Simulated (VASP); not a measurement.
# SrNiGe with PBEsol: from relaxation to properties, part 2 of 7

How well does PBEsol reproduce what experiment finds for SrNiGe? The cell is relaxed first, and properties follow on it. The start is a cell from a database of measured crystal structures.

VASP 6.6.1; PBEsol, spin-polarised from a ferromagnetic start; plane waves and PAW (Sr_sv, Ni, Ge_d).

Still holding for the runs below: The k-mesh is coarse for a metal.

So far: The structure; Full relaxation (PBEsol).

### Step 2. Full relaxation (PBEsol) (continued)

The steps of the relaxation:

| step | energy less that of the first step (eV) | largest force (eV/Å) | pressure (GPa) | volume (Å³) |
| --- | --- | --- | --- | --- |
| 1 | 0.0000 | 0.2336 | -2.48 | 272.51 |
| 2 | -0.0518 | 0.3181 | 1.48 | 258.86 |
| 3 | -0.0771 | 0.1073 | -0.05 | 263.66 |
| 4 | -0.0771 | 0.1009 | -0.12 | 263.83 |
| 5 | -0.0834 | 0.0827 | -0.07 | 262.94 |
| 6 | -0.0851 | 0.0713 | -0.05 | 262.35 |
| 7 | -0.0853 | 0.0674 | -0.06 | 262.14 |
| 8 | -0.0874 | 0.0307 | 0.05 | 261.47 |
| 9 | -0.0877 | 0.0277 | 0.03 | 261.26 |
| 10 | -0.0875 | 0.0405 | 0.12 | 260.83 |
| 11 | -0.0877 | 0.0298 | 0.06 | 261.12 |
| 12 | -0.0880 | 0.0262 | -0.01 | 261.38 |
| 13 | -0.0881 | 0.0234 | -0.09 | 261.57 |
| 14 | -0.0883 | 0.0186 | -0.13 | 261.51 |
| 15 | -0.0885 | 0.0149 | -0.01 | 261.34 |
| 16 | -0.0885 | 0.0147 | -0.01 | 261.35 |
| 17 | -0.0885 | 0.0115 | -0.02 | 261.30 |
| 18 | -0.0886 | 0.0099 | -0.01 | 261.14 |

| conventional cell, symmetrised | before | after | change |
| --- | --- | --- | --- |
| a (Å) | 5.727 | 5.617 | -1.9 % |
| b (Å) | 4.174 | 4.135 | -0.9 % |
| c (Å) | 11.400 | 11.243 | -1.4 % |
| volume (Å³/atom) | 22.71 | 21.76 | -4.2 % |

The atoms that moved most (Å, as changes of fractional coordinates times the final cell):

| atom | dx | dy | dz | length |
| --- | --- | --- | --- | --- |
| Ni8 | 0.016 | 0.000 | -0.012 | 0.020 |
| Ni6 | 0.016 | 0.000 | 0.012 | 0.020 |
| Ni7 | -0.016 | 0.000 | -0.012 | 0.020 |
| Ni5 | -0.016 | 0.000 | 0.012 | 0.020 |
| Ge12 | 0.005 | 0.000 | -0.010 | 0.011 |
| Ge10 | 0.005 | 0.000 | 0.010 | 0.011 |
| Ge9 | -0.005 | 0.000 | 0.010 | 0.011 |
| Ge11 | -0.005 | 0.000 | -0.010 | 0.011 |

The relaxed structure:

```
Sr Ni Ge
1.0
     5.61663    0.00000    0.00000
     0.00000    4.13547    0.00000
     0.00000    0.00000   11.24282
Sr Ni Ge
4 4 4
Direct
  0.11810 0.25000 0.35674
  0.38190 0.75000 0.85674
  0.61810 0.25000 0.14326
  0.88190 0.75000 0.64326
  0.09782 0.25000 0.04524
  0.40218 0.75000 0.54524
  0.59782 0.25000 0.45476
  0.90218 0.75000 0.95476
  0.36367 0.25000 0.62967
  0.13633 0.75000 0.12967
  0.86367 0.25000 0.87033
  0.63633 0.75000 0.37033
```

Numbers from this step:

| Quantity | Value |
| --- | --- |
| electrons | 136 |
| bands | 93 |
| irreducible k-points | 24 |
| symmetry operations | 8 |
| free energy (TOTEN) | -58.0609 eV |
| energy at zero smearing | -58.0600 eV |
| Fermi energy | 4.707 eV |
| pressure | -0.008611 GPa |
| metallic | yes |
| SCF cycles over all ionic steps | 163 |

The spin moment in the PAW sphere vanishes on all atoms.

It ends with a largest force of 0.010 eV/Å and a pressure of -0.01 GPa. The volume lies -4.2 % from that of the database's start, which holds the thermal and zero-point expansion of its experiment.

### Step 3. Second relaxation

The basis stayed that of the start cell while the cell moved. A rerun from the cell reached resets it; the error of the finite cutoff stays.

File INCAR:

```
SYSTEM = SrNiGe
PREC = Accurate
ENCUT = 410
EDIFF = 1E-06
NELM = 100
ISMEAR = 1
SIGMA = 0.2
LREAL = .FALSE.
ALGO = Normal
GGA = PS
NBANDS = 93
ISPIN = 2
MAGMOM = 0 0 0 0 1 1 1 1 0 0 0 0
LASPH = .TRUE.
LMAXMIX = 4
LORBIT = 11
LWAVE = .FALSE.
LCHARG = .FALSE.
KPAR = 4
NCORE = 2
IBRION = 2
NSW = 60
ISIF = 3
EDIFFG = -0.01
```

File POSCAR:

```
SrNiGe
1.0
    5.6166283386      0.0000000000      0.0000000000
    0.0000000000      4.1354701730      0.0000000000
    0.0000000000      0.0000000000     11.2428183421
Sr Ni Ge
4 4 4
Direct
    0.1181042565      0.2500000000      0.3567360079
    0.3818957435      0.7500000000      0.8567360079
    0.6181042565      0.2500000000      0.1432639921
    0.8818957435      0.7500000000      0.6432639921
    0.0978226215      0.2500000000      0.0452374844
    0.4021773785      0.7500000000      0.5452374844
    0.5978226215      0.2500000000      0.4547625156
    0.9021773785      0.7500000000      0.9547625156
    0.3636746369      0.2500000000      0.6296700763
    0.1363253631      0.7500000000      0.1296700763
    0.8636746369      0.2500000000      0.8703299237
    0.6363253631      0.7500000000      0.3703299237
```

File KPOINTS:

```
Automatic mesh
0
Gamma
4 6 2
0 0 0
```

Potentials, in the order of the species: Sr_sv, Ni and Ge_d (PBE family, release 64).

On the command line:

```sh
$ mpirun -np 8 vasp_std
```

Output:

```text
[banner, memory and clock lines left out]
running    8 mpi-ranks, on    1 nodes
 distrk:  each k-point on    2 cores,    4 groups
 distr:  one band on    2 cores,    1 groups

 POSCAR found type information on POSCAR SrNiGe
 POSCAR found :  3 types and      12 ions
 [... a notice as in an earlier step ...]

 LDA part: xc-table for (Slater+PW92), standard interpolation
 POSCAR, INCAR and KPOINTS ok, starting setup
 FFT: planning ... GRIDC
 FFT: planning ... GRID_SOFT
 FFT: planning ... GRID
 WAVECAR not read
 entering main loop
       N       E                     dE             d eps       ncg     rms          rms(c)
DAV:   1     0.163901638273E+04    0.16390E+04   -0.48068E+04 11362   0.250E+03
DAV:   2     0.284054705143E+03   -0.13550E+04   -0.12499E+04  8928   0.813E+02
DAV:   3    -0.266298433505E+02   -0.31068E+03   -0.29797E+03  9043   0.232E+02
DAV:   4    -0.612060462934E+02   -0.34576E+02   -0.33829E+02 11413   0.787E+01
DAV:   5    -0.637470446206E+02   -0.25410E+01   -0.25140E+01 14728   0.180E+01    0.512E+01
DAV:   6    -0.818667997613E+02   -0.18120E+02   -0.12631E+02 13371   0.882E+01    0.473E+01
DAV:   7    -0.576820613053E+02    0.24185E+02   -0.74602E+01 11243   0.637E+01    0.165E+01
DAV:   8    -0.602898964790E+02   -0.26078E+01   -0.13912E+01 12344   0.165E+01    0.217E+01
DAV:   9    -0.582536806193E+02    0.20362E+01   -0.12179E+01 11724   0.253E+01    0.796E+00
DAV:  10    -0.583390183094E+02   -0.85338E-01   -0.11124E+00 10448   0.371E+00    0.747E+00
DAV:  11    -0.581778144037E+02    0.16120E+00   -0.12661E-01 13192   0.231E+00    0.500E+00
DAV:  12    -0.580942501027E+02    0.83564E-01   -0.88935E-02 13416   0.157E+00    0.325E+00
DAV:  13    -0.580577082365E+02    0.36542E-01   -0.41146E-02 13192   0.112E+00    0.198E+00
DAV:  14    -0.580450718450E+02    0.12636E-01   -0.20324E-02 13816   0.856E-01    0.115E+00
DAV:  15    -0.580439687315E+02    0.11031E-02   -0.80901E-03 14496   0.331E-01    0.709E-01
DAV:  16    -0.580439199319E+02    0.48800E-04   -0.13624E-03 12136   0.256E-01    0.220E-01
DAV:  17    -0.580438149412E+02    0.10499E-03   -0.85705E-04 12160   0.181E-01    0.248E-01
DAV:  18    -0.580438142351E+02    0.70604E-06   -0.81757E-05 11528   0.462E-02    0.128E-01
DAV:  19    -0.580438018620E+02    0.12373E-04   -0.21045E-05 12440   0.304E-02    0.408E-02
DAV:  20    -0.580438012820E+02    0.58004E-06   -0.93844E-06 10760   0.136E-02
   1 F= -.58043801E+02 E0= -.58042882E+02  d E =-.580438E+02  mag=    -0.0010
 curvature:   0.00 expect dE= 0.000E+00 dE for cont linesearch  0.000E+00
 trial: gam= 0.00000 g(F)=  0.342E-04 g(S)=  0.149E-03 ort = 0.000E+00 (trialstep = 0.100E+01)
 search vector abs. value=  0.183E-03
 bond charge predicted
       N       E                     dE             d eps       ncg     rms          rms(c)
DAV:   1    -0.580471939438E+02   -0.33921E-02   -0.45161E-02 10336   0.155E+00    0.547E-01
DAV:   2    -0.580557101452E+02   -0.85162E-02   -0.51644E-02 11134   0.190E+00    0.104E+00
DAV:   3    -0.580441958889E+02    0.11514E-01   -0.29480E-02 11129   0.147E+00    0.182E-01
DAV:   4    -0.580438541585E+02    0.34173E-03   -0.17555E-03 12288   0.220E-01    0.989E-02
DAV:   5    -0.580438204379E+02    0.33721E-04   -0.98254E-05 13878   0.468E-02    0.905E-02
DAV:   6    -0.580438139901E+02    0.64478E-05   -0.22141E-05 12264   0.201E-02    0.448E-02
DAV:   7    -0.580438020285E+02    0.11962E-04   -0.17444E-05 11740   0.377E-02    0.645E-03
DAV:   8    -0.580438012087E+02    0.81976E-06   -0.53855E-06  8512   0.820E-03
   2 F= -.58043801E+02 E0= -.58042889E+02  d E =0.732362E-07  mag=    -0.0000
 trial-energy change:    0.000000  1 .order   -0.000046   -0.000183    0.000092
 step:   0.4222(harm=  0.6670)  dis= 0.00017  next Energy=   -58.043837 (dE=-0.353E-04)
 bond charge predicted
       N       E                     dE             d eps       ncg     rms          rms(c)
DAV:   1    -0.580449582840E+02   -0.11563E-02   -0.15099E-02 10323   0.892E-01    0.319E-01
DAV:   2    -0.580478399614E+02   -0.28817E-02   -0.17467E-02 11142   0.110E+00    0.595E-01
DAV:   3    -0.580439470806E+02    0.38929E-02   -0.98668E-03 11069   0.857E-01    0.101E-01
DAV:   4    -0.580438451423E+02    0.10194E-03   -0.58529E-04 12134   0.118E-01    0.608E-02
DAV:   5    -0.580438325965E+02    0.12546E-04   -0.35801E-05 13920   0.289E-02    0.545E-02
DAV:   6    -0.580438349583E+02   -0.23619E-05   -0.78395E-06 11768   0.132E-02    0.295E-02
DAV:   7    -0.580438329913E+02    0.19671E-05   -0.78221E-06  9715   0.248E-02    0.343E-03
DAV:   8    -0.580438336627E+02   -0.67140E-06   -0.21181E-06  7110   0.530E-03
   3 F= -.58043834E+02 E0= -.58042917E+02  d E =-.323807E-04  mag=    -0.0000
 curvature:  -0.15 expect dE=-0.603E-05 dE for cont linesearch -0.215E-06
 trial: gam= 0.30205 g(F)=  0.257E-04 g(S)=  0.137E-04 ort =-0.160E-04 (trialstep = 0.884E+00)
 search vector abs. value=  0.464E-04
 reached required accuracy - stopping structural energy minimisation
```

Elapsed: 6 min, on 8 MPI ranks of Intel Xeon Platinum 8488C (Sapphire Rapids), shared host; peak memory 3.5 GiB; 47 min of CPU time.

OUTCAR, selected parts (step 3):

```text
  LATTYP: Found a simple orthorhombic cell.
 ALAT       =     4.1354701730
 B/A-ratio  =     1.3581595571
 C/A-ratio  =     2.7186312249

 Found     24 irreducible k-points:

   ENCUT  =  410.0 eV  30.13 Ry    5.49 a.u.   9.27  6.83 18.56*2*pi/ulx,y,z

   NELECT =     136.0000    total number of electrons

 E-fermi :   4.7022

 spin component 1
 k-point     1 :       0.0000    0.0000    0.0000
  band No.  band energies     occupation
    ...
     63       3.5135      1.00000
     64       3.6157      1.00000
     65       4.1417      1.00027
     66       4.1711      1.00056
     67       4.3422      1.01443
     68       4.8953     -0.02114
     69       5.2410     -0.00047
     70       5.3272     -0.00005
     71       5.6546     -0.00000
     72       5.8842     -0.00000
    ...

 k-point     2 :       0.2500    0.0000    0.0000
  band No.  band energies     occupation
    ...
     64       3.5276      1.00000
     65       4.0953      1.00008
     66       4.2287      1.00205
     67       4.4495      1.03524
     68       4.6461      0.72745
     69       5.4605     -0.00000
     70       5.6615     -0.00000
     71       5.9775     -0.00000
     72       6.4394     -0.00000
     73       6.4842     -0.00000
    ...

 k-point     3 :       0.5000    0.0000    0.0000
  band No.  band energies     occupation
    ...
     64       3.4740      1.00000
     65       4.0854      1.00006
     66       4.0854      1.00006
     67       4.3910      1.02511
     68       4.3910      1.02511
     69       6.1642     -0.00000
     70       6.1642     -0.00000
     71       6.5304     -0.00000
     72       6.5304     -0.00000
     73       6.6545     -0.00000
    ...

 k-point     4 :       0.0000    0.1667    0.0000
  band No.  band energies     occupation
    ...
     64       3.4232      1.00000
     65       3.7819      1.00000
     66       3.8873      1.00000
     67       4.2209      1.00174
     68       4.5924      0.89583
     69       5.4471     -0.00000
     70       5.5603     -0.00000
     71       5.5897     -0.00000
     72       5.6415     -0.00000
     73       5.6825     -0.00000
    ...

  Total       -0.0400725     -0.0333077     -0.0263585      0.0000000      0.0000000      0.0000000
  in kB       -0.2457211     -0.2042399     -0.1616280      0.0000000      0.0000000      0.0000000
  external PRESSURE =      -0.2038630 kB  Pullay stress =       0.0000000 kB

  energy-cutoff  :      410.00
  volume of cell :      261.29
      direct lattice vectors                 reciprocal lattice vectors
     5.617335143  0.000000000  0.000000000     0.178020356 -0.000000000  0.000000000
     0.000000000  4.136442630  0.000000000     0.000000000  0.241753625  0.000000000
     0.000000000  0.000000000 11.244943720     0.000000000  0.000000000  0.088928858

 POSITION                                       TOTAL-FORCE (eV/Angst)
 -----------------------------------------------------------------------------------
      0.66326      1.03411      4.01144        -0.007497     -0.000000     -0.000800
      2.14540      3.10233      9.63392         0.007497      0.000000     -0.000800
      3.47193      1.03411      1.61103        -0.007497      0.000000      0.000800
      4.95407      3.10233      7.23350         0.007497      0.000000      0.000800
      0.54956      1.03411      0.50875         0.000295     -0.000000      0.002552
      2.25911      3.10233      6.13122        -0.000295     -0.000000      0.002552
      3.35823      1.03411      5.11373         0.000295      0.000000     -0.002552
      5.06777      3.10233     10.73620        -0.000295      0.000000     -0.002552
      2.04301      1.03411      7.08075         0.008064      0.000000      0.002112
      0.76566      3.10233      1.45828        -0.008064     -0.000000      0.002112
      4.85168      1.03411      9.78666         0.008064      0.000000     -0.002112
      3.57433      3.10233      4.16419        -0.008064     -0.000000     -0.002112
 -----------------------------------------------------------------------------------
    total drift:                                0.000000      0.000000     -0.000000

  FREE ENERGIE OF THE ION-ELECTRON SYSTEM (eV)
  ---------------------------------------------------
  free  energy   TOTEN  =       -58.0438336627 eV

  energy  without entropy=      -58.0410836458  energy(sigma->0) =      -58.04291699

 total charge
# of ion       s       p       d       tot
------------------------------------------
    1        2.028   5.732   0.230   7.990
    2        2.028   5.732   0.230   7.990
    3        2.028   5.732   0.230   7.990
    4        2.028   5.732   0.230   7.990
    5        0.513   0.479   8.424   9.417
    6        0.513   0.479   8.424   9.417
    7        0.513   0.479   8.424   9.417
    8        0.513   0.479   8.424   9.417
    9        1.145   1.253  10.027  12.425
   10        1.145   1.253  10.027  12.425
   11        1.145   1.253  10.027  12.425
   12        1.145   1.253  10.027  12.425
--------------------------------------------------
tot         14.745  29.857  74.724 119.326

 magnetization (x)
# of ion       s       p       d       tot
------------------------------------------
    1        0.000  -0.000  -0.000  -0.000
    2        0.000  -0.000  -0.000  -0.000
    3        0.000  -0.000  -0.000  -0.000
    4        0.000  -0.000  -0.000  -0.000
    5        0.000   0.000   0.000   0.000
    6        0.000   0.000   0.000   0.000
    7        0.000   0.000   0.000   0.000
    8        0.000   0.000   0.000   0.000
    9       -0.000  -0.000  -0.000  -0.000
   10       -0.000  -0.000  -0.000  -0.000
   11       -0.000  -0.000  -0.000  -0.000
   12       -0.000  -0.000  -0.000  -0.000
--------------------------------------------------
tot          0.000  -0.000   0.000   0.000

[... 6 parts as in an earlier step ...]

[... 5 further parts left out ...]
```

Little changed from the start: no atom moved by 0.005 Å and no cell edge by 0.1 %.

Numbers from this step:

* free energy (TOTEN): -58.0438 eV
* energy at zero smearing: -58.0429 eV
* Fermi energy: 4.702 eV
* pressure: -0.02039 GPa
* SCF cycles over all ionic steps: 36

It ends with a largest force of 0.008 eV/Å and a pressure of -0.02 GPa. The volume moved by only 0.06 %, so the volume is settled.

(Continued in part 3 of 7.)

[Lines on the potential files, build, host, timing and source positions are cut from VASP's logs without a mark.]

[Logs are printed without paths, hosts, clocks, repeated set-up lines and the standing remarks that a program may print on its own settings, such as how far it seeks lower states.]

[Hosts, paths, dates, database ids (printed as entryN), source tags and the programs' standing remarks are cut or masked in the printed files.]

[A measured line is paired with the nearest computed mode of its activity, which favours agreement.]

[In band tables of VASP the shares of atoms and orbitals are scaled to a sum of 1 inside the atoms' spheres.]
